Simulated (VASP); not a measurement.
# B in VASP: a series of runs, part 2 of 2

VASP 6.6.1. Earlier steps stand in the parts before.

## 3. Single point, PBE, collinear spin, ferromagnetic start

Input file INCAR:

```
SYSTEM = B
PREC = Accurate
ENCUT = 420
EDIFF = 1E-6
ISMEAR = -1
SIGMA = 0.1
LREAL = .FALSE.
LASPH = .TRUE.
NELM = 200
ALGO = Normal
ISIF = 2
LWAVE = .FALSE.
LCHARG = .FALSE.
ISPIN = 2
MAGMOM = 1.2
LORBIT = 11
GGA = PE
NBANDS = 12
GGA_COMPAT = .FALSE.
```

Input file KPOINTS:

```
Automatic mesh
0
G
  1 1 1
  0 0 0
```

Input file POSCAR:

```
B
1.0
    9.0360000000      0.0000000000      0.0000000000
    0.0000000000      9.1364000000      0.0000000000
    0.0000000000      0.0000000000      9.2368000000
B
1
Direct
    0.5210000000      0.5105000000      0.4930000000
```

Potentials or basis: VASP PAW PBE potentials, release 64 (B).

Command:

```sh
$ cat potpaw_PBE.64/B/POTCAR > POTCAR
$ mpirun -np 1 vasp_gam > vasp.out
```

OUTCAR:

```text
SYSTEM = B
   PREC = Accurate
   ENCUT = 420
   EDIFF = 1E-6
   ISMEAR = -1
   LREAL = .FALSE.
   LASPH = .TRUE.
   NELM = 200
   ISIF = 2
   ISPIN = 2
   LORBIT = 11
   GGA = PE

 ion  position               nearest neighbor table
   1  0.521  0.511  0.493-

  LATTYP: Found a simple orthorhombic cell.
 ALAT       =     9.0360000000
 B/A-ratio  =     1.0111111111
 C/A-ratio  =     1.0222222222

  Lattice vectors:

 A1 = (   9.0360000000,   0.0000000000,   0.0000000000)
 A2 = (   0.0000000000,   9.1364000000,   0.0000000000)
 A3 = (   0.0000000000,   0.0000000000,   9.2368000000)

Analysis of symmetry for initial positions (statically):
=====================================================================
 Subroutine PRICEL returns:
 Original cell was already a primitive cell.

 Routine SETGRP: Setting up the symmetry group for a
 simple orthorhombic supercell.

 Subroutine GETGRP returns: Found  8 space group operations
 (whereof  1 operations were pure point group operations)
 out of a pool of  8 trial point group operations.

The static configuration has the point symmetry C_1 .
 The point group associated with its full space group is D_2h.

Analysis of symmetry for dynamics (positions and initial velocities):
=====================================================================
 Subroutine PRICEL returns:
 Original cell was already a primitive cell.

 Routine SETGRP: Setting up the symmetry group for a
 simple orthorhombic supercell.

 Subroutine GETGRP returns: Found  8 space group operations
 (whereof  1 operations were pure point group operations)
 out of a pool of  8 trial point group operations.

The dynamic configuration has the point symmetry C_1 .
 The point group associated with its full space group is D_2h.

Analysis of structural, dynamic, and magnetic symmetry:
=====================================================================
 Subroutine PRICEL returns:
 Original cell was already a primitive cell.

 Routine SETGRP: Setting up the symmetry group for a
 simple orthorhombic supercell.

 Subroutine GETGRP returns: Found  8 space group operations
 (whereof  1 operations were pure point group operations)
 out of a pool of  8 trial point group operations.

The overall configuration has the point symmetry C_1 .
 The point group associated with its full space group is D_2h.

 Subroutine INISYM returns: Found  8 space group operations
 (whereof  1 operations are pure point group operations),
 and found     1 'primitive' translations

----------------------------------------------------------------------------------------

                                     Primitive cell

  volume of cell :     762.5580

  direct lattice vectors                    reciprocal lattice vectors
     9.036000000  0.000000000  0.000000000     0.110668437  0.000000000  0.000000000
     0.000000000  9.136400000  0.000000000     0.000000000  0.109452301  0.000000000
     0.000000000  0.000000000  9.236800000     0.000000000  0.000000000  0.108262602

  length of vectors
     9.036000000  9.136400000  9.236800000     0.110668437  0.109452301  0.108262602

  position of ions in fractional coordinates (direct lattice)
     0.521000000  0.510500000  0.493000000

  ion indices of the primitive-cell ions
   primitive index   ion index
                 1           1

----------------------------------------------------------------------------------------

 KPOINTS: Automatic mesh

Automatic generation of k-mesh.
 Grid dimensions read from file:
 generate k-points for:    1    1    1

 Generating k-lattice:

  Cartesian coordinates                     Fractional coordinates (reciprocal lattice)
     0.110668437  0.000000000  0.000000000     1.000000000  0.000000000  0.000000000
     0.000000000  0.109452301  0.000000000     0.000000000  1.000000000  0.000000000
     0.000000000  0.000000000  0.108262602     0.000000000  0.000000000  1.000000000

  Length of vectors
     0.110668437  0.109452301  0.108262602

  Shift w.r.t. Gamma in fractional coordinates (k-lattice)
     0.000000000  0.000000000  0.000000000

 Subroutine IBZKPT returns following result:
 ===========================================

 Found      1 irreducible k-points:

 Following reciprocal coordinates:
            Coordinates               Weight
  0.000000  0.000000  0.000000      1.000000
   k-points           NKPTS =      1   k-points in BZ     NKDIM =      1   number of bands    NBANDS=     12
   number of dos      NEDOS =    301   number of ions     NIONS =      1
   total plane-waves  NPLWV = 245760
   dimension x,y,z NGX =    60 NGY =   64 NGZ =   64
   dimension x,y,z NGXF=   120 NGYF=  128 NGZF=  128
   ions per type =               1
   NGX,Y,Z   is equivalent  to a cutoff of  11.04, 11.65, 11.52 a.u.
   NGXF,Y,Z  is equivalent  to a cutoff of  22.08, 23.29, 23.04 a.u.
 SYSTEM =  B
   PREC   = accura    normal or accurate (medium, high low for compatibility)
   ISTART =      0    job   : 0-new  1-cont  2-samecut
   ICHARG =      2    charge: 1-file 2-atom 10-const
   ISPIN  =      2    spin polarized calculation?
   LNONCOLLINEAR =      F non collinear calculations
   LSORBIT =      F    spin-orbit coupling
   LASPH  =      T    aspherical Exc in radial PAW
   ENCUT  =  420.0 eV  30.87 Ry    5.56 a.u.  15.10 15.27 15.43*2*pi/ulx,y,z
   NELM   =    200;   NELMIN=  2; NELMDL= -5     # of ELM steps
   EDIFF  = 0.1E-05   stopping-criterion for ELM
   LREAL  =      F    real-space projection
   EDIFFG = 0.1E-04   stopping-criterion for IOM
   NSW    =      0    number of steps for IOM
   IBRION =     -1    ionic relax: 0-MD 1-quasi-New 2-CG
   NFREE  =      0    steps in history (QN), initial steepest desc. (CG)
   ISIF   =      2    stress and relaxation
   ISYM   =      2    0-nonsym 1-usesym 2-fastsym
   POTIM  = 0.5000    time-step for ionic-motion
   TEBEG  =    0.0;   TEEND  =   0.0 temperature during run
   PSTRESS=    0.0 pullay stress
   NELECT =       3.0000    total number of electrons
   NUPDOWN=      -1.0000    fix difference up-down
   EMIN   =  10.00;   EMAX   =-10.00  energy-range for DOS
   EFERMI =   0.00;   METHOD = LEGACY
   ISMEAR =    -1;   SIGMA  =   0.10  broadening in eV -4-tet -1-fermi 0-gaus
   EFERMI_NEDOS =   21; number of points for ismear=-14 and -15
   IALGO  =     38    algorithm
   IMIX   =      4    mixing-type and parameters
     AMIX     =   0.40;   BMIX     =  1.00
     AMIX_MAG =   1.60;   BMIX_MAG =  1.00
  volume/ion in A,a.u.               =     762.56      5146.00
  Fermi-wavevector in a.u.,A,eV,Ry     =   0.258439  0.488378  0.908741  0.066791
  Thomas-Fermi vector in A             =   1.084009
   LORBIT       =     11    0 simple, 1 ext, 2 COOP (PROOUT), +10 PAW based schemes
   GGA     = PE    functional components
   LHFCALC =     F    Hartree Fock is set to
   AEXX    =    0.0000 exact exchange contribution
   IVDW    =     0    specifies the selected vdW correction
   LEPSILON=     F    determine dielectric tensor
   LRPA    =     F    only Hartree local field effects (RPA)
 spin polarized calculation
  energy-cutoff  :      420.00
  volume of cell :      762.56
 maximum number of plane-waves:      7468
   NGX = 31   NGY = 31   NGZ = 31

 number of electron       3.0000001 magnetization       0.9999146

 Free energy of the ion-electron system (eV)
  ---------------------------------------------------
  ext. energy  EPLUGINS =         0.00000000
  ---------------------------------------------------
  free energy    TOTEN  =        -0.46033819 eV

  energy without entropy =       -0.26934767  energy(sigma->0) =       -0.36484293

 E-fermi :  -3.9319     XC(G=0):  -0.8770

 val. band max:       -8.5514704039   @ k =   0.0000   0.0000   0.0000
 cond. band min:      -3.8632906366   @ k =   0.0000   0.0000   0.0000
 fundamental gap:      4.6881797673
 Fermi energy:        -3.9318506399

 spin component 1

 k-point     1 :       0.0000    0.0000    0.0000
  band No.  band energies     occupation
      1      -9.7543      1.00000
      2      -3.8633      0.33501
      3      -3.8625      0.33324
      4      -3.8618      0.33172
      5      -0.5410      0.00000
      6       1.1284      0.00000
      7       1.1551      0.00000
      8       1.2246      0.00000
      9       1.2631      0.00000
     10       1.3031      0.00000
     11       1.6246      0.00000
     12       2.4392      0.00000
 Fermi energy:        -3.9318506399

 spin component 2

 k-point     1 :       0.0000    0.0000    0.0000
  band No.  band energies     occupation
      1      -8.5515      1.00000
      2      -2.7895      0.00001
      3      -2.7868      0.00001
      4      -2.7837      0.00001
      5      -0.1660      0.00000
      6       1.4791      0.00000
      7       1.5100      0.00000
      8       1.6487      0.00000
      9       1.6872      0.00000
     10       1.7279      0.00000
     11       1.8904      0.00000
     12       2.9029      0.00000

------------------------ aborting loop because EDIFF is reached ----------------------------------------

  FORCE on cell =-STRESS in cart. coord.  units (eV):
  Direction    XX          YY          ZZ          XY          YZ          ZX
  --------------------------------------------------------------------------------------
  -------------------------------------------------------------------------------------
  Total        0.0041459      0.0036458      0.0030344      0.0000000      0.0000000      0.0000000
  in kB        0.0087107      0.0076600      0.0063754      0.0000000      0.0000000      0.0000000
  external PRESSURE =       0.0075820 kB  Pullay stress =       0.0000000 kB

 VOLUME and BASIS-vectors are now :
 -----------------------------------------------------------------------------
  energy-cutoff  :      420.00
  volume of cell :      762.56
      direct lattice vectors                 reciprocal lattice vectors
     9.036000000  0.000000000  0.000000000     0.110668437  0.000000000  0.000000000
     0.000000000  9.136400000  0.000000000     0.000000000  0.109452301  0.000000000
     0.000000000  0.000000000  9.236800000     0.000000000  0.000000000  0.108262602

 POSITION                                       TOTAL-FORCE (eV/Angst)
 -----------------------------------------------------------------------------------
      4.70776      4.66413      4.55374         0.000000      0.000000      0.000000
 -----------------------------------------------------------------------------------
    total drift:                                0.000001      0.000000      0.000003

  FREE ENERGIE OF THE ION-ELECTRON SYSTEM (eV)
  ---------------------------------------------------
  free  energy   TOTEN  =        -0.4603381914 eV

  energy  without entropy=       -0.2693476741  energy(sigma->0) =       -0.36484293

 total charge

# of ion       s       p       d       tot
------------------------------------------
    1        0.945   0.403   0.000   1.348

 magnetization (x)

# of ion       s       p       d       tot
------------------------------------------
    1        0.017   0.403   0.000   0.420
```

It took 47 s on 1 thread of Intel Xeon Platinum 8488C (Sapphire Rapids), shared host; peak memory 0.66 GiB.

What came out:

| Item | Value |
| --- | --- |
| Free energy | -0.4603 eV |
| Gap between the frontier levels | zero (filled and empty bands touch) |
| Net moment | 1.00 μB per cell |
| Site moments | B +0.42 μB |
| Valence electrons inside the program's atomic spheres | B 1.35 |

## 4. Single point, PBE, collinear spin, ferromagnetic start

Input file INCAR:

```
SYSTEM = B
  ALGO = Normal
  EDIFF = 1E-6
  ENCUT = 420
  GGA = PE
  GGA_COMPAT = .FALSE.
  ISIF = 2
  ISMEAR = -1
  ISPIN = 2
  LASPH = .TRUE.
  LCHARG = .FALSE.
  LORBIT = 11
  LREAL = .FALSE.
  LWAVE = .FALSE.
  MAGMOM = 0.8
  NBANDS = 12
  NELM = 200
  PREC = Accurate
  SIGMA = 0.1
```

Input file KPOINTS:

```
k-points
0
G
  1 1 1
  0 0 0
```

POSCAR is that of step 3.

Potentials or basis: VASP PAW PBE potentials, release 64 (B).

Command:

```sh
$ cat potpaw_PBE.64/B/POTCAR > POTCAR
$ mpirun -np 1 vasp_gam > vasp.out
```

OUTCAR:

```text
SYSTEM = B
   EDIFF = 1E-6
   ENCUT = 420
   GGA = PE
   ISIF = 2
   ISMEAR = -1
   ISPIN = 2
   LASPH = .TRUE.
   LORBIT = 11
   LREAL = .FALSE.
   NELM = 200
   PREC = Accurate

 ion  position               nearest neighbor table
   1  0.521  0.511  0.493-

  LATTYP: Found a simple orthorhombic cell.
 ALAT       =     9.0360000000
 B/A-ratio  =     1.0111111111
 C/A-ratio  =     1.0222222222

[... 215 lines left out ...]
  Direction    XX          YY          ZZ          XY          YZ          ZX
  --------------------------------------------------------------------------------------
  -------------------------------------------------------------------------------------
  Total        0.0040568      0.0035594      0.0029437      0.0000000      0.0000000      0.0000000
  in kB        0.0085236      0.0074786      0.0061849      0.0000000      0.0000000      0.0000000
  external PRESSURE =       0.0073957 kB  Pullay stress =       0.0000000 kB

 VOLUME and BASIS-vectors are now :
 -----------------------------------------------------------------------------
  energy-cutoff  :      420.00
  volume of cell :      762.56
      direct lattice vectors                 reciprocal lattice vectors
     9.036000000  0.000000000  0.000000000     0.110668437  0.000000000  0.000000000
     0.000000000  9.136400000  0.000000000     0.000000000  0.109452301  0.000000000
     0.000000000  0.000000000  9.236800000     0.000000000  0.000000000  0.108262602

 POSITION                                       TOTAL-FORCE (eV/Angst)
 -----------------------------------------------------------------------------------
      4.70776      4.66413      4.55374         0.000000      0.000000      0.000000
 -----------------------------------------------------------------------------------
    total drift:                                0.000001      0.000000      0.000003

  FREE ENERGIE OF THE ION-ELECTRON SYSTEM (eV)
  ---------------------------------------------------
  free  energy   TOTEN  =        -0.4603373366 eV

  energy  without entropy=       -0.2693468436  energy(sigma->0) =       -0.36484209

 total charge

# of ion       s       p       d       tot
------------------------------------------
    1        0.945   0.403   0.000   1.348

 magnetization (x)

# of ion       s       p       d       tot
------------------------------------------
    1        0.017   0.403   0.000   0.420
```

It took 49 s on 1 thread of Intel Xeon Platinum 8488C (Sapphire Rapids), shared host; peak memory 0.65 GiB.

What came out:

| Quantity | Value |
| --- | --- |
| Free energy | -0.4603 eV |
| Gap between the frontier levels | zero (filled and empty bands touch) |
| Net moment | 1.00 μB per cell |
| Site moments | B +0.42 μB |
| Valence electrons inside the program's atomic spheres | B 1.35 |

Levels at points of the mesh, in eV from the Fermi level:
Spin up:
| k point | band 1 | band 2 | band 3 | band 4 | band 5 |
| --- | --- | --- | --- | --- | --- |
| (0.00, 0.00, 0.00) | -5.82 | 0.07 | 0.07 | 0.07 | 3.39 |
Spin down:
```tsv
k point	band 1	band 2	band 3	band 4	band 5
(0.00, 0.00, 0.00)	-4.62	1.14	1.15	1.15	3.78
```
